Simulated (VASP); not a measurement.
# ZrInS (a cell with a defect) in VASP: further runs

The runs below take ZrInS (a cell with a defect) through single point, with PBE.

Program: VASP 6.6.1. These are calculated values, not measurements. Logs are shortened: lines on timing, memory, paths and dates and some standing lists are left out, and cuts for length are marked.

## (1) The crystal as given

The cell holds a defect, 6 atoms: a = 3.860 Å, b = 3.803 Å, c = 8.409 Å, α = 90.43°, β = 90.23°, γ = 90.11°.

The cell was built by a generator and needn't be a form met in nature.

## (2) Single point, PBE, collinear spin, zero start

File INCAR:

```
  ALGO = Normal
  EDIFF = 1E-7
  ENCUT = 520
  GGA = PE
  ISIF = 2
  ISMEAR = 1
  ISPIN = 2
  LASPH = T
  LCHARG = F
  LMAXMIX = 4
  LORBIT = 11
  LREAL = F
  LWAVE = F
  MAGMOM = 0 0 0 0 0 0
  NBANDS = 44
  NELM = 150
  PREC = Accurate
  SIGMA = 0.15
```

File KPOINTS:

```
k-points
0
Gamma
  4 4 2
```

File POSCAR:

```
ZrInS
1.0
    3.8595380000     -0.0037850000     -0.0078030000
   -0.0037850000      3.8025850000     -0.0142290000
   -0.0172560000     -0.0314690000      8.4090490000
Zr S In
2 2 2
Direct
    0.9811141036      0.4933389523      0.2734050370
    0.4890909521      0.9986547812      0.7239340900
    0.0380912160      0.5040534650      0.6281092431
    0.9976155343      0.9710191148      0.9788917897
    0.4636197419      0.0105000677      0.3746099030
    0.5073211174      0.5274430327      0.0078093984
```

Potentials or basis: VASP PAW PBE potentials, release 64 (Zr_sv, S, In_d).

Started as:

```bash
$ cat potpaw_PBE.64/Zr_sv/POTCAR potpaw_PBE.64/S/POTCAR potpaw_PBE.64/In_d/POTCAR > POTCAR
$ mpirun -np 1 vasp_std > vasp.out
```

OUTCAR:

```text
EDIFF = 1E-7
   ENCUT = 520
   GGA = PE
   ISIF = 2
   ISMEAR = 1
   ISPIN = 2
   LASPH = T
   LORBIT = 11
   LREAL = F
   NELM = 150
   PREC = Accurate

 ion  position               nearest neighbor table
   1  0.981  0.493  0.273-   5 2.75   5 2.83   5 2.85   6 2.88   5 2.93   3 2.99   6 3.03   4 3.08
                             4 3.16
   2  0.489  0.999  0.724-   3 2.68   3 2.72   4 2.87   4 2.90   5 2.94   3 2.95   3 2.98   6 3.00
                             6 3.11
   3  0.038  0.504  0.628-   2 2.68   2 2.72   2 2.95   2 2.98   1 2.99   5 3.28   5 3.32
   4  0.998  0.971  0.979-   6 2.55   6 2.61   6 2.85   2 2.87   6 2.89   2 2.90   1 3.08   1 3.16

   5  0.464  0.011  0.375-   1 2.75   1 2.83   1 2.85   1 2.93   2 2.94   3 3.28   3 3.32   6 3.58
                             6 3.67
   6  0.507  0.527  0.008-   4 2.55   4 2.61   4 2.85   1 2.88   4 2.89   2 3.00   1 3.03   2 3.11
                             5 3.58   5 3.67

  LATTYP: Found a triclinic cell.
 ALAT       =     9.2029756841
 B/A-ratio  =     0.4131939099
 C/A-ratio  =     0.4193804131
 COS(alpha) =     0.0019684779
 COS(beta)  =     0.0045323777
 COS(gamma) =     0.4063572723

  Lattice vectors:

 A1 = (  -0.0210410000,   3.7711160000,   8.3948200000)
 A2 = (  -0.0037850000,   3.8025850000,  -0.0142290000)
 A3 = (  -3.8595380000,   0.0037850000,   0.0078030000)

Analysis of symmetry for initial positions (statically):
=====================================================================
 Subroutine PRICEL returns:
 Original cell was already a primitive cell.

 Routine SETGRP: Setting up the symmetry group for a
 triclinic supercell.

 Subroutine GETGRP returns: Found  1 space group operations
 (whereof  1 operations were pure point group operations)
 out of a pool of  2 trial point group operations.

The static configuration has the point symmetry C_1 .

Analysis of symmetry for dynamics (positions and initial velocities):
=====================================================================
 Subroutine PRICEL returns:
 Original cell was already a primitive cell.

 Routine SETGRP: Setting up the symmetry group for a
 triclinic supercell.

 Subroutine GETGRP returns: Found  1 space group operations
 (whereof  1 operations were pure point group operations)
 out of a pool of  2 trial point group operations.

The dynamic configuration has the point symmetry C_1 .

Analysis of structural, dynamic, and magnetic symmetry:
=====================================================================
 Subroutine PRICEL returns:
 Original cell was already a primitive cell.

 Routine SETGRP: Setting up the symmetry group for a
 triclinic supercell.

 Subroutine GETGRP returns: Found  1 space group operations
 (whereof  1 operations were pure point group operations)
 out of a pool of  2 trial point group operations.

The overall configuration has the point symmetry C_1 .

 Subroutine INISYM returns: Found  1 space group operations
 (whereof  1 operations are pure point group operations),
 and found     1 'primitive' translations

----------------------------------------------------------------------------------------

                                     Primitive cell

  volume of cell :     123.4107

  direct lattice vectors                    reciprocal lattice vectors
     3.859538000 -0.003785000 -0.007803000     0.259099701  0.000259895  0.000532665
    -0.003785000  3.802585000 -0.014229000     0.000259895  0.262982943  0.000984689
    -0.017256000 -0.031469000  8.409049000     0.000240866  0.000445236  0.118921672

  length of vectors
     3.859547744  3.802613506  8.409125588     0.259100378  0.262984915  0.118922749

  position of ions in fractional coordinates (direct lattice)
     0.981114104  0.493338952  0.273405037
     0.489090952  0.998654781  0.723934090
     0.038091216  0.504053465  0.628109243
     0.997615534  0.971019115  0.978891790
     0.463619742  0.010500068  0.374609903
     0.507321117  0.527443033  0.007809398

  ion indices of the primitive-cell ions
   primitive index   ion index
                 1           1
                 2           2
                 3           3
                 4           4
                 5           5
                 6           6

----------------------------------------------------------------------------------------

 KPOINTS: k-points

Automatic generation of k-mesh.
 Grid dimensions read from file:
 generate k-points for:    4    4    2

 Generating k-lattice:

  Cartesian coordinates                     Fractional coordinates (reciprocal lattice)
     0.064774925  0.000064974  0.000133166     0.250000000  0.000000000  0.000000000
     0.000064974  0.065745736  0.000246172     0.000000000  0.250000000  0.000000000
     0.000120433  0.000222618  0.059460836    -0.000000000 -0.000000000  0.500000000

  Length of vectors
     0.064775095  0.065746229  0.059461375

  Shift w.r.t. Gamma in fractional coordinates (k-lattice)
     0.000000000  0.000000000  0.000000000

 Subroutine IBZKPT returns following result:
 ===========================================

 Found     20 irreducible k-points:

 Following reciprocal coordinates:
            Coordinates               Weight
  0.000000  0.000000  0.000000      1.000000
  0.250000  0.000000  0.000000      2.000000
  0.500000  0.000000  0.000000      1.000000
  0.000000  0.250000  0.000000      2.000000
  0.250000  0.250000 -0.000000      2.000000
  0.500000  0.250000  0.000000      2.000000
[... 12 lines left out ...]
  0.250000  0.500000  0.500000      2.000000
  0.500000  0.500000  0.500000      1.000000
   k-points           NKPTS =     20   k-points in BZ     NKDIM =     20   number of bands    NBANDS=     44
   number of dos      NEDOS =    301   number of ions     NIONS =      6
   total plane-waves  NPLWV =  53760
   dimension x,y,z NGX =    30 NGY =   28 NGZ =   64
   dimension x,y,z NGXF=    60 NGYF=   56 NGZF=  128
   ions per type =               2   2   2
   NGX,Y,Z   is equivalent  to a cutoff of  12.92, 12.24, 12.65 a.u.
   NGXF,Y,Z  is equivalent  to a cutoff of  25.84, 24.48, 25.31 a.u.
 SYSTEM =  unknown system
   PREC   = accura    normal or accurate (medium, high low for compatibility)
   ISTART =      0    job   : 0-new  1-cont  2-samecut
   ICHARG =      2    charge: 1-file 2-atom 10-const
   ISPIN  =      2    spin polarized calculation?
   LNONCOLLINEAR =      F non collinear calculations
   LSORBIT =      F    spin-orbit coupling
   LASPH  =      T    aspherical Exc in radial PAW
   ENCUT  =  520.0 eV  38.22 Ry    6.18 a.u.   7.18  7.07 15.64*2*pi/ulx,y,z
   NELM   =    150;   NELMIN=  2; NELMDL= -5     # of ELM steps
   EDIFF  = 0.1E-06   stopping-criterion for ELM
   LREAL  =      F    real-space projection
   EDIFFG = 0.1E-05   stopping-criterion for IOM
   NSW    =      0    number of steps for IOM
   IBRION =     -1    ionic relax: 0-MD 1-quasi-New 2-CG
   NFREE  =      0    steps in history (QN), initial steepest desc. (CG)
   ISIF   =      2    stress and relaxation
   ISYM   =      2    0-nonsym 1-usesym 2-fastsym
   POTIM  = 0.5000    time-step for ionic-motion
   TEBEG  =    0.0;   TEEND  =   0.0 temperature during run
   PSTRESS=    0.0 pullay stress
   NELECT =      62.0000    total number of electrons
   NUPDOWN=      -1.0000    fix difference up-down
   EMIN   =  10.00;   EMAX   =-10.00  energy-range for DOS
   EFERMI =   0.00;   METHOD = LEGACY
   ISMEAR =     1;   SIGMA  =   0.15  broadening in eV -4-tet -1-fermi 0-gaus
   EFERMI_NEDOS =   21; number of points for ismear=-14 and -15
   IALGO  =     38    algorithm
   IMIX   =      4    mixing-type and parameters
     AMIX     =   0.40;   BMIX     =  1.00
     AMIX_MAG =   1.60;   BMIX_MAG =  1.00
  volume/ion in A,a.u.               =      20.57       138.80
  Fermi-wavevector in a.u.,A,eV,Ry     =   1.301431  2.459348 23.044493  1.693722
  Thomas-Fermi vector in A             =   2.432565
   LORBIT       =     11    0 simple, 1 ext, 2 COOP (PROOUT), +10 PAW based schemes
   GGA     = PE    functional components
   LHFCALC =     F    Hartree Fock is set to
   AEXX    =    0.0000 exact exchange contribution
   IVDW    =     0    specifies the selected vdW correction
   LEPSILON=     F    determine dielectric tensor
   LRPA    =     F    only Hartree local field effects (RPA)
 spin polarized calculation
 Methfessel and Paxton  Order N= 1 SIGMA  =   0.15
  energy-cutoff  :      520.00
  volume of cell :      123.41
 maximum number of plane-waves:      3340
 NGX is ok and might be reduce to    30
   NGX = 15   NGY = 15   NGZ = 31

 number of electron      62.0000018 magnetization      -0.0000015

 number of electron      62.0000018 magnetization       0.0000002

 Free energy of the ion-electron system (eV)
  ---------------------------------------------------
  ext. energy  EPLUGINS =         0.00000000
  ---------------------------------------------------
  free energy    TOTEN  =       -32.82443066 eV

  energy without entropy =      -32.82316497  energy(sigma->0) =      -32.82400877

 E-fermi :   9.0856     XC(G=0): -10.9416

 val. band max:        9.0732231137   @ k =   0.0000   0.2500   0.0000
 cond. band min:       9.1058519800   @ k =   0.2500  -0.0000   0.5000
 fundamental gap:      0.0326288663
 Fermi energy:         9.0856333627

 spin component 1

 k-point     1 :       0.0000    0.0000    0.0000
  band No.  band energies     occupation
      1     -40.9943      1.00000
      2     -40.1255      1.00000
      3     -19.0419      1.00000
      4     -19.0193      1.00000
      5     -18.9091      1.00000
      6     -18.4014      1.00000
[... 35 lines left out ...]
     42      13.5346      0.00000
     43      13.9072      0.00000

 k-point     2 :       0.2500    0.0000    0.0000
  band No.  band energies     occupation
      1     -40.9921      1.00000
      2     -40.1231      1.00000
      3     -19.0900      1.00000
      4     -19.0145      1.00000
      5     -18.9041      1.00000
      6     -18.3958      1.00000
[... 817 lines left out ...]
     42      13.7752      0.00000
     43      13.9856      0.00000

 k-point    20 :       0.5000    0.5000    0.5000
  band No.  band energies     occupation
      1     -40.9847      1.00000
      2     -40.1158      1.00000
      3     -19.1178      1.00000
      4     -19.0107      1.00000
      5     -18.9890      1.00000
      6     -18.3822      1.00000
[... 35 lines left out ...]
     42      13.2513      0.00000
     43      15.1515      0.00000
 Fermi energy:         9.0856333627

 spin component 2

 k-point     1 :       0.0000    0.0000    0.0000
  band No.  band energies     occupation
      1     -40.9943      1.00000
      2     -40.1255      1.00000
      3     -19.0419      1.00000
      4     -19.0193      1.00000
      5     -18.9091      1.00000
      6     -18.4014      1.00000
[... 35 lines left out ...]
     42      13.5346      0.00000
     43      13.9072      0.00000

 k-point     2 :       0.2500    0.0000    0.0000
  band No.  band energies     occupation
      1     -40.9920      1.00000
      2     -40.1231      1.00000
      3     -19.0900      1.00000
      4     -19.0145      1.00000
      5     -18.9041      1.00000
      6     -18.3958      1.00000
[... 817 lines left out ...]
     42      13.7752      0.00000
     43      13.9856      0.00000

 k-point    20 :       0.5000    0.5000    0.5000
  band No.  band energies     occupation
      1     -40.9847      1.00000
      2     -40.1158      1.00000
      3     -19.1178      1.00000
      4     -19.0107      1.00000
      5     -18.9890      1.00000
      6     -18.3822      1.00000
[... 35 lines left out ...]
     42      13.2513      0.00000
     43      15.1515      0.00000
 [bands above 43 left out]

------------------------ aborting loop because EDIFF is reached ----------------------------------------

  FORCE on cell =-STRESS in cart. coord.  units (eV):
  Direction    XX          YY          ZZ          XY          YZ          ZX
  --------------------------------------------------------------------------------------
  -------------------------------------------------------------------------------------
  Total        4.5767101      2.4395525      0.8524114      0.2670105     -0.7193851      1.3088380
  in kB       59.4170606     31.6714489     11.0664163      3.4664594     -9.3394049     16.9919669
  external PRESSURE =      34.0516420 kB  Pullay stress =       0.0000000 kB

 VOLUME and BASIS-vectors are now :
 -----------------------------------------------------------------------------
  energy-cutoff  :      520.00
  volume of cell :      123.41
      direct lattice vectors                 reciprocal lattice vectors
     3.859538000 -0.003785000 -0.007803000     0.259099701  0.000259895  0.000532665
    -0.003785000  3.802585000 -0.014229000     0.000259895  0.262982943  0.000984689
    -0.017256000 -0.031469000  8.409049000     0.000240866  0.000445236  0.118921672

 POSITION                                       TOTAL-FORCE (eV/Angst)
 -----------------------------------------------------------------------------------
      3.78006      1.86365      2.28440        -0.162324      0.423692      0.345820
      1.87139      3.77284      6.06957         0.346929      0.073266      0.437202
      0.13427      1.89680      5.27433        -0.472982     -0.121073     -0.159634
      3.82977      3.65780      8.20995         0.136258      1.076694     -0.046737
      1.78285      0.02638      3.14635         0.679148     -0.465028     -0.290441
      1.95589      2.00348      0.05421        -0.527029     -0.987552     -0.286210
 -----------------------------------------------------------------------------------
    total drift:                               -0.000137     -0.000447      0.000083

  FREE ENERGIE OF THE ION-ELECTRON SYSTEM (eV)
  ---------------------------------------------------
  free  energy   TOTEN  =       -32.8244306618 eV

  energy  without entropy=      -32.8231649741  energy(sigma->0) =      -32.82400877

 total charge

# of ion       s       p       d       tot
------------------------------------------
    1        2.159   5.960   1.701   9.820
    2        2.135   5.954   1.573   9.662
    3        1.330   2.337   0.000   3.667
    4        1.360   2.316   0.000   3.676
    5        0.989   0.843   9.836  11.667
    6        0.953   0.734   9.892  11.579
--------------------------------------------------
tot          8.926  18.143  23.002  50.072

 magnetization (x)

# of ion       s       p       d       tot
------------------------------------------
    1        0.000  -0.000   0.000   0.000
    2        0.000  -0.000   0.000   0.000
    3        0.000  -0.000   0.000  -0.000
    4        0.000  -0.000   0.000   0.000
    5       -0.000   0.000  -0.000   0.000
    6       -0.000  -0.000   0.000  -0.000
--------------------------------------------------
tot          0.000  -0.000   0.000   0.000
```

It took 3.5 min on 1 thread of Intel Xeon Platinum 8488C (Sapphire Rapids), shared host; peak memory 0.35 GiB.

What came out:

| Item | Value |
| --- | --- |
| Free energy | -32.8244 eV |
| Pressure | 3.4 GPa |
| Largest force | 1.155 eV/Å |
| Band gap on the k mesh | none (metal or under the smearing width) |
| Net moment | 0.00 μB per cell |
| Valence electrons inside the program's atomic spheres | Zr 9.82, 9.66; S 3.67, 3.68; In 11.67, 11.58 |

Forces in eV/Å, atoms in the order of the input:
```
Zr  -0.162  0.424  0.346
Zr   0.347  0.073  0.437
S   -0.473 -0.121 -0.160
S    0.136  1.077 -0.047
In   0.679 -0.465 -0.290
In  -0.527 -0.988 -0.286
```

Caveat: the k mesh is coarse (spacing up to 0.41 Å⁻¹), so the values aren't converged.

## (3) Single point, PBE, collinear spin, zero start

File INCAR:

```
SYSTEM = ZrInS
PREC = Accurate
ENCUT = 520
EDIFF = 1E-6
ISMEAR = 1
SIGMA = 0.15
LREAL = .FALSE.
LASPH = .TRUE.
NELM = 150
ALGO = Fast
ISIF = 2
LWAVE = .FALSE.
LCHARG = .FALSE.
ISPIN = 2
MAGMOM = 0 0 0 0 0 0
LORBIT = 11
LMAXMIX = 4
GGA = PE
NBANDS = 44
```

File KPOINTS:

```
regular mesh
0
G
  4 4 2
  0 0 0
```

File POSCAR:

```
ZrInS
1.0
    3.8595380000     -0.0037850000     -0.0078030000
   -0.0037850000      3.8025850000     -0.0142290000
   -0.0172560000     -0.0314690000      8.4090490000
Zr S In
2 2 2
Direct
    0.9716388562      0.4883746116      0.2740258477
    0.4913239694      0.9991158074      0.7264648142
    0.0364724448      0.4859974428      0.6286675047
    0.9988009798      0.9717244991      0.9757393865
    0.4633651325      0.0133616644      0.3734795411
    0.5134508269      0.5330041895      0.0071602120
```

Potentials or basis: VASP PAW PBE potentials, release 64 (Zr_sv, S, In_d).

Started as:

```bash
$ cat potpaw_PBE.64/Zr_sv/POTCAR potpaw_PBE.64/S/POTCAR potpaw_PBE.64/In_d/POTCAR > POTCAR
$ mpirun -np 1 vasp_std > vasp.out
```

Wall time 7.6 min (1 thread of Intel Xeon Platinum 8488C (Sapphire Rapids), shared host); peak memory 0.35 GiB.

It converged, with:

| Item | Value |
| --- | --- |
| Free energy | -32.7885 eV |
| Pressure | 3.7 GPa |
| Largest force | 1.397 eV/Å |
| Band gap on the k mesh | none (metal or under the smearing width) |
| Net moment | 0.00 μB per cell |
| Valence electrons inside the program's atomic spheres | Zr 9.82, 9.66; S 3.67, 3.68; In 11.66, 11.59 |

Forces on the atoms (eV/Å):
```
Zr   0.319  0.651  0.368
Zr   0.302 -0.014  0.165
S   -0.449  0.093 -0.169
S    0.246  1.154 -0.029
In   0.372 -0.746 -0.157
In  -0.790 -1.138 -0.178
```

Stress tensor (GPa, compression positive):
```
 5.99  0.19  1.73
 0.19  3.48 -1.64
 1.73 -1.64  1.54
```

Levels at points of the mesh, in eV from the Fermi level:
Spin up:
```tsv
k point	band 29	band 30	band 31	band 32	band 33	band 34
(0.00, 0.00, 0.00)	-1.67	-0.39	0.35	0.58	0.79	0.85
(0.50, 0.00, 0.00)	-2.12	-0.36	0.02	0.13	0.33	0.86
(0.00, 0.50, 0.00)	-0.75	-0.52	-0.47	0.16	0.44	0.69
(0.50, 0.50, 0.00)	-1.32	-1.02	-0.86	-0.78	1.69	1.96
(0.00, 0.00, 0.50)	-1.53	-0.51	0.19	0.67	0.71	1.07
(0.50, 0.00, 0.50)	-1.79	-0.59	-0.30	0.61	0.83	0.99
(0.00, 0.50, 0.50)	-1.10	-0.81	-0.31	0.57	0.90	1.01
(0.50, 0.50, 0.50)	-1.36	-0.88	-0.67	-0.24	1.14	1.47
```
Spin down:
```tsv
k point	band 28	band 29	band 30	band 31	band 32	band 33	band 34	band 35
(0.00, 0.00, 0.00)	-3.27	-1.67	-0.38	0.35	0.58	0.79	0.85	1.06
(0.50, 0.00, 0.00)	-2.25	-2.12	-0.36	0.02	0.13	0.33	0.86	1.24
(0.00, 0.50, 0.00)	-2.32	-0.75	-0.52	-0.47	0.16	0.44	0.69	1.37
(0.50, 0.50, 0.00)	-3.90	-1.32	-1.02	-0.86	-0.78	1.69	1.96	2.12
(0.00, 0.00, 0.50)	-3.18	-1.53	-0.51	0.19	0.67	0.71	1.07	1.18
(0.50, 0.00, 0.50)	-2.28	-1.79	-0.59	-0.30	0.61	0.83	0.99	1.38
(0.00, 0.50, 0.50)	-3.11	-1.10	-0.81	-0.31	0.57	0.90	1.01	1.35
(0.50, 0.50, 0.50)	-3.61	-1.36	-0.88	-0.67	-0.24	1.14	1.47	2.03
```

Caveat: the k mesh is coarse (spacing up to 0.41 Å⁻¹), so the values aren't converged.

(Continued in part 2 of 2.)
